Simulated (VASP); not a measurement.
Output of a VASP run:

OSZICAR:
```
       N       E                     dE             d eps       ncg     rms          rms(c)
DAV:   1     0.420182814109E+04    0.42018E+04   -0.22403E+05   584   0.131E+03
DAV:   2     0.223473064664E+03   -0.39784E+04   -0.38070E+04   656   0.369E+02
DAV:   3    -0.128811244800E+03   -0.35228E+03   -0.34670E+03   672   0.101E+02
DAV:   4    -0.139088037880E+03   -0.10277E+02   -0.10176E+02   648   0.161E+01
DAV:   5    -0.139348866879E+03   -0.26083E+00   -0.26034E+00   672   0.248E+00    0.475E+01
RMM:   6    -0.122392399859E+03    0.16956E+02   -0.44129E+01   584   0.105E+01    0.368E+01
RMM:   7    -0.122245279407E+03    0.14712E+00   -0.15138E+01   584   0.460E+00    0.136E+01
RMM:   8    -0.122098936663E+03    0.14634E+00   -0.11354E+00   584   0.184E+00    0.478E+00
RMM:   9    -0.122107755619E+03   -0.88190E-02   -0.36644E-01   584   0.102E+00    0.165E+00
RMM:  10    -0.122113125819E+03   -0.53702E-02   -0.11079E-01   607   0.568E-01    0.530E-01
RMM:  11    -0.122113694788E+03   -0.56897E-03   -0.14244E-02   584   0.253E-01    0.127E-01
RMM:  12    -0.122113991481E+03   -0.29669E-03   -0.35079E-03   598   0.109E-01    0.682E-02
RMM:  13    -0.122114057673E+03   -0.66191E-04   -0.73211E-04   636   0.532E-02    0.468E-02
RMM:  14    -0.122114069578E+03   -0.11906E-04   -0.16899E-04   570   0.238E-02    0.363E-02
RMM:  15    -0.122114072024E+03   -0.24458E-05   -0.49367E-05   496   0.153E-02
   1 F= -.12211407E+03 E0= -.12211407E+03  d E =-.122114E+03
       N       E                     dE             d eps       ncg     rms          rms(c)
DAV:   1    -0.122114893016E+03   -0.82344E-03   -0.20875E-01   648   0.757E-01    0.195E-01
RMM:   2    -0.122115232768E+03   -0.33975E-03   -0.42675E-03   584   0.110E-01    0.628E-02
RMM:   3    -0.122115302180E+03   -0.69412E-04   -0.72083E-04   594   0.454E-02    0.473E-02
RMM:   4    -0.122115299557E+03    0.26237E-05   -0.83741E-05   467   0.177E-02
   2 F= -.12211530E+03 E0= -.12211530E+03  d E =-.122753E-02
```

**OUTCAR**
```
------------------------ aborting loop because EDIFF is reached ----------------------------------------
  FORCE on cell =-STRESS in cart. coord.  units (eV):
  Direction    XX          YY          ZZ          XY          YZ          ZX
  --------------------------------------------------------------------------------------
  Total        4.2323404      4.2323395      1.1138914      0.0000000      0.0000000     -0.0000000
  in kB        4.5627019      4.5627009      1.2008378      0.0000000      0.0000000     -0.0000000
  external PRESSURE =       3.4420802 kB  Pullay stress =       0.0000000 kB
  volume of cell :     1486.17
      direct lattice vectors                 reciprocal lattice vectors
    13.282903965  0.000000000  0.000000000     0.075284742  0.043465671  0.000000000
    -6.641451982 11.503331022  0.000000000     0.000000000  0.086931342  0.000000000
     0.000000000  0.000000000  9.726406798     0.000000000  0.000000000  0.102812891
  FREE ENERGIE OF THE ION-ELECTRON SYSTEM (eV)
  ---------------------------------------------------
  free  energy   TOTEN  =      -122.1152995566 eV

  energy  without entropy=     -122.1152995566  energy(sigma->0) =     -122.11529956

 reached required accuracy - stopping structural energy minimisation
```
(Selected blocks of OUTCAR.)

### POSCAR
```
Hg27S27
1
   13.2829039653     0.0000000000     0.0000000000
   -6.6414519825    11.5033310223     0.0000000000
    0.0000000000     0.0000000000     9.7264067983
Hg S
27 27
Direct
  0.0805170000   0.0000000000   0.6666670000
  0.0000000000   0.0805170000   0.3333330000
  0.2528170000   0.2528170000   0.0000000000
  0.0805170000   0.3333330000   0.6666670000
  0.0000000000   0.4138500000   0.3333330000
  0.2528170000   0.5861500000   0.0000000000
  0.0805170000   0.6666670000   0.6666670000
  1.0000000000   0.7471830000   0.3333330000
  0.2528170000   0.9194830000   0.0000000000
  0.4138500000   0.0000000000   0.6666670000
  0.3333330000   0.0805170000   0.3333330000
  0.5861500000   0.2528170000   0.0000000000
  0.4138500000   0.3333330000   0.6666670000
  0.3333330000   0.4138500000   0.3333330000
  0.5861500000   0.5861500000   0.0000000000
  0.4138500000   0.6666670000   0.6666670000
  0.3333330000   0.7471830000   0.3333330000
  0.5861500000   0.9194830000   0.0000000000
  0.7471830000   0.0000000000   0.6666670000
  0.6666670000   0.0805170000   0.3333330000
  0.9194830000   0.2528170000   0.0000000000
  0.7471830000   0.3333330000   0.6666670000
  0.6666670000   0.4138500000   0.3333330000
  0.9194830000   0.5861500000   0.0000000000
  0.7471830000   0.6666670000   0.6666670000
  0.6666670000   0.7471830000   0.3333330000
  0.9194830000   0.9194830000   0.0000000000
  0.1811630000   0.0000000000   0.1666670000
  0.0000000000   0.1811630000   0.8333330000
  0.1521700000   0.1521700000   0.5000000000
  0.1811630000   0.3333330000   0.1666670000
  1.0000000000   0.5144970000   0.8333330000
  0.1521700000   0.4855030000   0.5000000000
  0.1811630000   0.6666670000   0.1666670000
  0.0000000000   0.8478300000   0.8333330000
  0.1521700000   0.8188370000   0.5000000000
  0.5144970000   0.0000000000   0.1666670000
  0.3333330000   0.1811630000   0.8333330000
  0.4855030000   0.1521700000   0.5000000000
  0.5144970000   0.3333330000   0.1666670000
  0.3333330000   0.5144970000   0.8333330000
  0.4855030000   0.4855030000   0.5000000000
  0.5144970000   0.6666670000   0.1666670000
  0.3333330000   0.8478300000   0.8333330000
  0.4855030000   0.8188370000   0.5000000000
  0.8478300000   0.0000000000   0.1666670000
  0.6666670000   0.1811630000   0.8333330000
  0.8188370000   0.1521700000   0.5000000000
  0.8478300000   0.3333330000   0.1666670000
  0.6666670000   0.5144970000   0.8333330000
  0.8188370000   0.4855030000   0.5000000000
  0.8478300000   0.6666670000   0.1666670000
  0.6666670000   0.8478300000   0.8333330000
  0.8188370000   0.8188370000   0.5000000000
```

Q: Reconstruct the remaining input files.

A: One answer among several that fit: the input of the run itself, PBE GGA, plane waves, VASP's PBE PAW potentials (set 64).

### KPOINTS
```
Automatic
0
Gamma
 1 1 1
0 0 0
```

**INCAR**
```
# general
SYSTEM   =  Hg27S27
PREC     =  Normal
ENCUT    =  400
LREAL    =  Auto
LASPH    =  T
SYMPREC  =  1E-4

# electronic loop
EDIFF    =  1E-5
NELM     =  100
NELMIN   =  4
ALGO     =  Fast
LMAXMIX  =  6

# smearing
ISMEAR   =  0
SIGMA    =  0.05

# functional
GGA      =  PE

# ions
IBRION   =  2
NSW      =  20
ISIF     =  2
EDIFFG   =  -0.03

# output
LWAVE    =  T
LCHARG   =  F
```

POTCAR, in this order: Hg S (PBE.64 set). Program: vasp_gam.

The supercell is sampled at Γ alone, which is coarse: total energies, pressure and levels can be off, energies of defects by several tenths of an eV.

The cell is a supercell, built from a database entry that may be metastable or hypothetical.
